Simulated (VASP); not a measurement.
# AlBrCl₂: screened Coulomb integrals of an active space by constrained RPA

AlBrCl₂, molecule in box, 4 atoms in the cell.

| Functional | Screened Coulomb integral, mean over all pairs of target states (eV) | Bare Coulomb integral, mean over all pairs (eV) | Screened exchange between different states, mean (eV) | Bare exchange between different states, mean (eV) | Time (s) |
|---|---|---|---|---|---|
| LDA | 5.37 | 7.24 | 0.10 | 0.13 | 873 |
| PBE | 5.33 | 7.16 | 0.09 | 0.12 | 679 |
| r2SCAN | 5.57 | 7.29 | 0.09 | 0.12 | 969 |

Limits: the molecule sits in a small periodic box, whose images bear on all the integrals, and no larger one was tried.

## Input of the first row

INCAR.step1:
```
ALGO     = Normal         # electronic algorithm
EDIFF    = 1E-7           # SCF threshold, eV
ENCUT    = 350            # plane-wave cutoff, eV
GGA      = CA             # functional
ISMEAR   = -1             # smearing method
LASPH    = True           # aspherical terms in the spheres
LCHARG   = False          # write CHGCAR
LWAVE    = True           # write WAVECAR
NELM     = 150            # most SCF steps
PREC     = Accurate       # precision mode
SIGMA    = 0.02           # smearing width, eV
```

INCAR.step2, as INCAR.step1 but for:
```
- ALGO = Normal
- NELM = 150
+ ALGO = Exact
+ LOPTICS = True
+ NBANDS = 132
+ NELM = 1
```

INCAR.step3:
```
ALGO     = CRPA           # electronic algorithm
ENCUT    = 350            # plane-wave cutoff, eV
ENCUTGW  = 90             # cutoff of the response function
GGA      = CA             # functional
ISMEAR   = -1             # smearing method
LASPH    = True           # aspherical terms in the spheres
LCHARG   = False          # write CHGCAR
LOCALIZED_BASIS= BLOCH        
LWAVE    = False          # write WAVECAR
NBANDS   = 132            # bands
NCRPA_BANDS= 12 13        
NTARGET_STATES= 12 13        
PREC     = Accurate       # precision mode
PRECFOCK = Fast         
SIGMA    = 0.02           # smearing width, eV
```

KPOINTS:
```
k-points
0
Gamma
  1 1 1
```

POSCAR:
```
AlBrCl2
1.0
    7.1300000000      0.0000000000      0.0000000000
    0.0000000000      7.9600000000      0.0000000000
    0.0000000000      0.0000000000      8.4600000000
Cl Al Br
2 1 1
Direct
    0.4972300100      0.5737374400      0.7045331000
    0.6492075700      0.3138630700      0.3838002300
    0.5023492300      0.5210113100      0.4649349800
    0.3507924300      0.6861369300      0.2954669000
```

Commands (each step's output is kept before the next begins):
```
cat potpaw_LDA.64/Cl_GW/POTCAR potpaw_LDA.64/Al_GW/POTCAR potpaw_LDA.64/Br_GW/POTCAR > POTCAR
cp INCAR.step1 INCAR
mpirun -np 4 vasp_std > vasp.out
cp INCAR.step2 INCAR
mpirun -np 4 vasp_std > vasp.out
cp INCAR.step3 INCAR
mpirun -np 4 vasp_std > vasp.out
```

Changes of the last row against the first:
```
(all steps)
- GGA = CA
+ METAGGA = R2SCAN
+ LMIXTAU = True
- cat potpaw_LDA.64/Cl_GW/POTCAR potpaw_LDA.64/Al_GW/POTCAR potpaw_LDA.64/Br_GW/POTCAR > POTCAR
+ cat potpaw_PBE.64/Cl_GW/POTCAR potpaw_PBE.64/Al_GW/POTCAR potpaw_PBE.64/Br_GW/POTCAR > POTCAR
```

VASP 6.6.1 took 873 s on 4 cores (Intel Xeon Platinum 8488C (Sapphire Rapids)), a shared host.
